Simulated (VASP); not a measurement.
All values below come from PBE GGA, VASP's PBE PAW potentials (set 64) (plane waves; VASP 6.6.1).

A VASP calculation is set up with these files.

KPOINTS:
```
Automatic
0
gamma
  6 6 2
0 0 0
```

### POSCAR
```
GaN
1
    3.1221650000     0.0000000000     0.0000000000
   -1.5610820000     2.7038730000     0.0000000000
    0.0000000000     0.0000000000    10.2211660000
Ga N
4 4
Direct
  0.0000000000   0.0000000000   0.0000000000
  0.0000000000   0.0000000000   0.5000000000
  0.6666670000   0.3333330000   0.7501800000
  0.3333330000   0.6666670000   0.2501800000
  0.0000000000   0.0000000000   0.8121600000
  0.0000000000   0.0000000000   0.3121600000
  0.6666670000   0.3333330000   0.5632900000
  0.3333330000   0.6666670000   0.0632900000
```

INCAR:
```
# general
SYSTEM  = GaN
PREC    = Accurate
ENCUT   = 400
LREAL   = .FALSE.
LASPH   = .TRUE.

# electronic loop
EDIFF   = 1E-12
NELM    = 100
ALGO    = Normal
LMAXMIX = 4

# smearing
ISMEAR  = 1
SIGMA   = 0.05

# functional
GGA     = PE

# ions
ISIF    = 2

# output
LWAVE   = .FALSE.
LCHARG  = .FALSE.
```

POTCAR, in this order: Ga_d N (PBE.64 set). Program: vasp_std.

Output of the run:

### OSZICAR
```
...
DAV:  12    -0.482064339529E+02   -0.10202E-03   -0.69362E-04  1388   0.293E-01    0.398E-02
DAV:  13    -0.482064372114E+02   -0.32585E-05   -0.77217E-05  1469   0.180E-01    0.218E-02
DAV:  14    -0.482064371882E+02    0.23225E-07   -0.27436E-05  1631   0.993E-02    0.366E-03
DAV:  15    -0.482064378738E+02   -0.68558E-06   -0.77022E-06  1805   0.340E-02    0.402E-03
DAV:  16    -0.482064379565E+02   -0.82740E-07   -0.15228E-06  1514   0.137E-02    0.220E-03
DAV:  17    -0.482064381564E+02   -0.19991E-06   -0.17851E-07  1626   0.605E-03    0.763E-04
DAV:  18    -0.482064381570E+02   -0.61846E-09   -0.20255E-07  1895   0.534E-03    0.127E-03
DAV:  19    -0.482064381090E+02    0.48040E-07   -0.44511E-08  1792   0.210E-03    0.201E-04
DAV:  20    -0.482064381016E+02    0.73396E-08   -0.58869E-09  1650   0.104E-03    0.717E-05
DAV:  21    -0.482064380986E+02    0.30068E-08   -0.73825E-10  1848   0.325E-04    0.284E-05
DAV:  22    -0.482064380981E+02    0.51841E-09   -0.19778E-10  1666   0.114E-04    0.949E-06
DAV:  23    -0.482064380985E+02   -0.38381E-09   -0.34345E-11  1680   0.152E-04    0.710E-06
DAV:  24    -0.482064380986E+02   -0.58208E-10   -0.81272E-12  2246   0.167E-05    0.272E-06
DAV:  25    -0.482064380986E+02   -0.83674E-10   -0.14788E-13  1856   0.531E-06    0.236E-06
DAV:  26    -0.482064380983E+02    0.34925E-09   -0.12965E-12  1869   0.182E-05    0.175E-06
DAV:  27    -0.482064380981E+02    0.20918E-09   -0.21373E-12  1797   0.285E-06    0.968E-07
DAV:  28    -0.482064380989E+02   -0.83855E-09   -0.34529E-12  1772   0.114E-06    0.917E-07
DAV:  29    -0.482064380985E+02    0.42928E-09    0.10131E-13  1637   0.151E-06    0.906E-07
DAV:  30    -0.482064380982E+02    0.34197E-09    0.46756E-12  1718   0.567E-07    0.902E-07
DAV:  31    -0.482064380985E+02   -0.36562E-09   -0.53017E-13  1769   0.557E-07    0.898E-07
DAV:  32    -0.482064380982E+02    0.29650E-09   -0.32713E-12  1865   0.280E-07    0.895E-07
DAV:  33    -0.482064380987E+02   -0.45111E-09   -0.25128E-12  1734   0.104E-07    0.895E-07
DAV:  34    -0.482064380991E+02   -0.44565E-09    0.57625E-13  1659   0.584E-08    0.895E-07
DAV:  35    -0.482064380982E+02    0.96770E-09    0.60113E-12  1644   0.436E-08    0.895E-07
DAV:  36    -0.482064380987E+02   -0.51296E-09    0.16769E-12  1648   0.156E-08    0.895E-07
DAV:  37    -0.482064380987E+02   -0.81855E-10    0.11191E-12  1635   0.192E-08    0.895E-07
DAV:  38    -0.482064380988E+02   -0.80036E-10    0.91213E-13  1628   0.125E-08    0.895E-07
DAV:  39    -0.482064380989E+02   -0.92768E-10    0.29782E-12  1630   0.489E-09    0.895E-07
DAV:  40    -0.482064380988E+02    0.85493E-10   -0.49426E-12  1676   0.503E-09    0.895E-07
DAV:  41    -0.482064380990E+02   -0.20191E-09   -0.57641E-12  1660   0.272E-09    0.895E-07
DAV:  42    -0.482064380990E+02    0.30923E-10   -0.21436E-12  1474   0.179E-09    0.895E-07
DAV:  43    -0.482064380991E+02   -0.43656E-10    0.16792E-12  1442   0.158E-09    0.895E-07
DAV:  44    -0.482064380988E+02    0.20918E-09   -0.14617E-12  1490   0.111E-09    0.895E-07
DAV:  45    -0.482064380988E+02    0.78217E-10    0.26689E-12  1579   0.134E-09    0.895E-07
DAV:  46    -0.482064380989E+02   -0.11278E-09   -0.26208E-12  1645   0.809E-10    0.895E-07
DAV:  47    -0.482064380989E+02   -0.52751E-10    0.20506E-12  1443   0.890E-10    0.895E-07
DAV:  48    -0.482064380989E+02    0.41837E-10   -0.67974E-13  1631   0.398E-10    0.895E-07
DAV:  49    -0.482064380988E+02    0.43656E-10    0.47135E-12  1474   0.305E-10    0.895E-07
DAV:  50    -0.482064380987E+02    0.15461E-09    0.42677E-12  1487   0.279E-10    0.895E-07
DAV:  51    -0.482064380989E+02   -0.18008E-09   -0.19002E-12  1462   0.308E-10    0.895E-07
DAV:  52    -0.482064380988E+02    0.32742E-10    0.16708E-12  1340   0.239E-10    0.895E-07
DAV:  53    -0.482064380989E+02   -0.60027E-10    0.28168E-12  1540   0.247E-10    0.895E-07
DAV:  54    -0.482064380989E+02   -0.49113E-10    0.21322E-12  1606   0.175E-10    0.895E-07
DAV:  55    -0.482064380991E+02   -0.18917E-09    0.62229E-12  1583   0.177E-10    0.895E-07
DAV:  56    -0.482064380988E+02    0.31105E-09    0.36108E-12  1476   0.185E-10    0.895E-07
DAV:  57    -0.482064380990E+02   -0.20918E-09    0.42435E-12  1370   0.165E-10    0.895E-07
DAV:  58    -0.482064380989E+02    0.12551E-09    0.20153E-12  1477   0.119E-10    0.895E-07
DAV:  59    -0.482064380989E+02   -0.12733E-10    0.29707E-12  1634   0.149E-10    0.895E-07
DAV:  60    -0.482064380991E+02   -0.15461E-09   -0.83868E-13  1498   0.124E-10    0.895E-07
DAV:  61    -0.482064380989E+02    0.15643E-09    0.40095E-12  1447   0.145E-10    0.895E-07
DAV:  62    -0.482064380989E+02   -0.36380E-11   -0.56962E-14  1372   0.114E-10    0.895E-07
DAV:  63    -0.482064380988E+02    0.96406E-10   -0.36661E-13  1500   0.967E-11    0.895E-07
DAV:  64    -0.482064380989E+02   -0.43656E-10    0.27311E-12  1443   0.132E-10    0.895E-07
DAV:  65    -0.482064380989E+02   -0.18190E-11    0.62385E-13  1585   0.120E-10    0.895E-07
DAV:  66    -0.482064380989E+02   -0.67303E-10    0.43217E-12  1401   0.142E-10    0.895E-07
DAV:  67    -0.482064380990E+02   -0.34561E-10    0.45047E-12  1415   0.110E-10    0.895E-07
DAV:  68    -0.482064380988E+02    0.13824E-09    0.73063E-13  1449   0.108E-10    0.895E-07
DAV:  69    -0.482064380989E+02   -0.11096E-09   -0.12852E-12  1433   0.121E-10    0.895E-07
DAV:  70    -0.482064380989E+02    0.41837E-10    0.27992E-12  1520   0.971E-11    0.895E-07
DAV:  71    -0.482064380990E+02   -0.10186E-09    0.60385E-12  1325   0.129E-10    0.895E-07
DAV:  72    -0.482064380987E+02    0.28194E-09    0.18601E-14  1385   0.133E-10    0.895E-07
DAV:  73    -0.482064380989E+02   -0.14734E-09    0.37269E-12  1547   0.128E-10    0.895E-07
DAV:  74    -0.482064380990E+02   -0.14552E-09    0.34772E-13  1390   0.122E-10    0.895E-07
DAV:  75    -0.482064380990E+02    0.60027E-10    0.26404E-12  1444   0.140E-10    0.895E-07
DAV:  76    -0.482064380990E+02   -0.65484E-10    0.14313E-13  1618   0.107E-10    0.895E-07
DAV:  77    -0.482064380990E+02    0.50932E-10    0.81786E-13  1381   0.136E-10    0.895E-07
DAV:  78    -0.482064380988E+02    0.15461E-09    0.40494E-12  1514   0.156E-10    0.895E-07
DAV:  79    -0.482064380989E+02   -0.76398E-10   -0.19255E-12  1556   0.126E-10    0.895E-07
DAV:  80    -0.482064380991E+02   -0.19099E-09   -0.95451E-13  1343   0.133E-10    0.895E-07
DAV:  81    -0.482064380990E+02    0.80036E-10   -0.40418E-13  1509   0.105E-10    0.895E-07
DAV:  82    -0.482064380990E+02    0.40018E-10    0.10035E-12  1463   0.134E-10    0.895E-07
DAV:  83    -0.482064380989E+02    0.58208E-10    0.37451E-12  1444   0.103E-10    0.895E-07
DAV:  84    -0.482064380989E+02    0.23647E-10   -0.14504E-13  1449   0.132E-10    0.895E-07
DAV:  85    -0.482064380990E+02   -0.83674E-10    0.48145E-12  1489   0.130E-10    0.895E-07
DAV:  86    -0.482064380990E+02   -0.80036E-10   -0.70416E-13  1598   0.104E-10    0.895E-07
DAV:  87    -0.482064380989E+02    0.13461E-09    0.26349E-12  1622   0.120E-10    0.895E-07
DAV:  88    -0.482064380989E+02    0.10914E-10    0.11244E-12  1364   0.128E-10    0.895E-07
DAV:  89    -0.482064380990E+02   -0.54570E-10    0.29034E-13  1408   0.117E-10    0.895E-07
DAV:  90    -0.482064380989E+02    0.40018E-10   -0.23008E-12  1475   0.146E-10    0.895E-07
DAV:  91    -0.482064380990E+02   -0.12187E-09    0.36888E-12  1501   0.120E-10    0.895E-07
DAV:  92    -0.482064380989E+02    0.12551E-09    0.35812E-12  1548   0.125E-10    0.895E-07
DAV:  93    -0.482064380989E+02    0.18190E-10    0.56172E-12  1394   0.122E-10    0.895E-07
DAV:  94    -0.482064380989E+02    0.40018E-10    0.37306E-12  1493   0.117E-10    0.895E-07
DAV:  95    -0.482064380989E+02   -0.27285E-10   -0.26743E-12  1433   0.122E-10    0.895E-07
DAV:  96    -0.482064380990E+02   -0.80036E-10   -0.27405E-12  1416   0.134E-10    0.895E-07
DAV:  97    -0.482064380989E+02    0.34561E-10   -0.98963E-13  1478   0.116E-10    0.895E-07
DAV:  98    -0.482064380990E+02   -0.76398E-10    0.43869E-13  1493   0.130E-10    0.895E-07
DAV:  99    -0.482064380990E+02    0.54570E-11   -0.16607E-12  1381   0.103E-10    0.895E-07
DAV: 100    -0.482064380990E+02    0.20009E-10   -0.13698E-12  1455   0.971E-11
   1 F= -.48206438E+02 E0= -.48206471E+02  d E =0.977113E-04
```

### OUTCAR
```
------------------------ aborting loop EDIFF was not reached (unconverged)  ----------------------------
  FORCE on cell =-STRESS in cart. coord.  units (eV):
  Direction    XX          YY          ZZ          XY          YZ          ZX
  --------------------------------------------------------------------------------------
  Total        7.7536288      7.7536219      7.3294827      0.0000014      0.0000000      0.0000000
  in kB      143.9703318    143.9702035    136.0947357      0.0000266      0.0000000      0.0000000
  external PRESSURE =     141.3450903 kB  Pullay stress =       0.0000000 kB
  volume of cell :       86.29
      direct lattice vectors                 reciprocal lattice vectors
     3.122165000  0.000000000  0.000000000     0.320290568  0.184919869  0.000000000
    -1.561082000  2.703873000  0.000000000     0.000000000  0.369839856  0.000000000
     0.000000000  0.000000000 10.221166000     0.000000000  0.000000000  0.097836196
  FREE ENERGIE OF THE ION-ELECTRON SYSTEM (eV)
  ---------------------------------------------------
  free  energy   TOTEN  =       -48.2064380990 eV

  energy  without entropy=      -48.2065358102  energy(sigma->0) =      -48.20647067
```
(Selected blocks of OUTCAR.)

**stdout**
```
...
DAV:  81    -0.482064380990E+02    0.80036E-10   -0.40418E-13  1509   0.105E-10    0.895E-07
DAV:  82    -0.482064380990E+02    0.40018E-10    0.10035E-12  1463   0.134E-10    0.895E-07
DAV:  83    -0.482064380989E+02    0.58208E-10    0.37451E-12  1444   0.103E-10    0.895E-07
DAV:  84    -0.482064380989E+02    0.23647E-10   -0.14504E-13  1449   0.132E-10    0.895E-07
DAV:  85    -0.482064380990E+02   -0.83674E-10    0.48145E-12  1489   0.130E-10    0.895E-07
DAV:  86    -0.482064380990E+02   -0.80036E-10   -0.70416E-13  1598   0.104E-10    0.895E-07
DAV:  87    -0.482064380989E+02    0.13461E-09    0.26349E-12  1622   0.120E-10    0.895E-07
DAV:  88    -0.482064380989E+02    0.10914E-10    0.11244E-12  1364   0.128E-10    0.895E-07
DAV:  89    -0.482064380990E+02   -0.54570E-10    0.29034E-13  1408   0.117E-10    0.895E-07
DAV:  90    -0.482064380989E+02    0.40018E-10   -0.23008E-12  1475   0.146E-10    0.895E-07
DAV:  91    -0.482064380990E+02   -0.12187E-09    0.36888E-12  1501   0.120E-10    0.895E-07
DAV:  92    -0.482064380989E+02    0.12551E-09    0.35812E-12  1548   0.125E-10    0.895E-07
DAV:  93    -0.482064380989E+02    0.18190E-10    0.56172E-12  1394   0.122E-10    0.895E-07
DAV:  94    -0.482064380989E+02    0.40018E-10    0.37306E-12  1493   0.117E-10    0.895E-07
DAV:  95    -0.482064380989E+02   -0.27285E-10   -0.26743E-12  1433   0.122E-10    0.895E-07
DAV:  96    -0.482064380990E+02   -0.80036E-10   -0.27405E-12  1416   0.134E-10    0.895E-07
DAV:  97    -0.482064380989E+02    0.34561E-10   -0.98963E-13  1478   0.116E-10    0.895E-07
DAV:  98    -0.482064380990E+02   -0.76398E-10    0.43869E-13  1493   0.130E-10    0.895E-07
DAV:  99    -0.482064380990E+02    0.54570E-11   -0.16607E-12  1381   0.103E-10    0.895E-07
DAV: 100    -0.482064380990E+02    0.20009E-10   -0.13698E-12  1455   0.971E-11

 -----------------------------------------------------------------------------
|                                                                             |
|           W    W    AA    RRRRR   N    N  II  N    N   GGGG   !!!           |
|           W    W   A  A   R    R  NN   N  II  NN   N  G    G  !!!           |
|           W    W  A    A  R    R  N N  N  II  N N  N  G       !!!           |
|           W WW W  AAAAAA  RRRRR   N  N N  II  N  N N  G  GGG   !            |
|           WW  WW  A    A  R   R   N   NN  II  N   NN  G    G                |
|           W    W  A    A  R    R  N    N  II  N    N   GGGG   !!!           |
|                                                                             |
|     The electronic self-consistency was not achieved in the given           |
|     number of steps (NELM). The forces and other quantities evaluated       |
|     might not be reliable so examine the results carefully. If you find     |
|     spurious results, we suggest increasing NELM, if you were close to      |
|     convergence or switching to a different ALGO or adjusting the           |
|     density mixing parameters otherwise.                                    |
|                                                                             |
 -----------------------------------------------------------------------------

   1 F= -.48206438E+02 E0= -.48206471E+02  d E =0.977113E-04
```

The run used up its NELM = 100 steps without meeting EDIFF = 1E-12, because that threshold lies below the rounding noise of the total energy. The energy itself had settled long before the last step, so it is usable; more steps would not help, and a looser EDIFF would.

At this cut-off the stress carries a Pulay error, which pulls relaxed volumes low.

The structure was generated: GaN was put into an ordered model structure, which need not be its known phase. The cell was not relaxed at this level. The run is one of a series of settings (EDIFF = 1E-12 against the base run), some of them coarse on purpose.
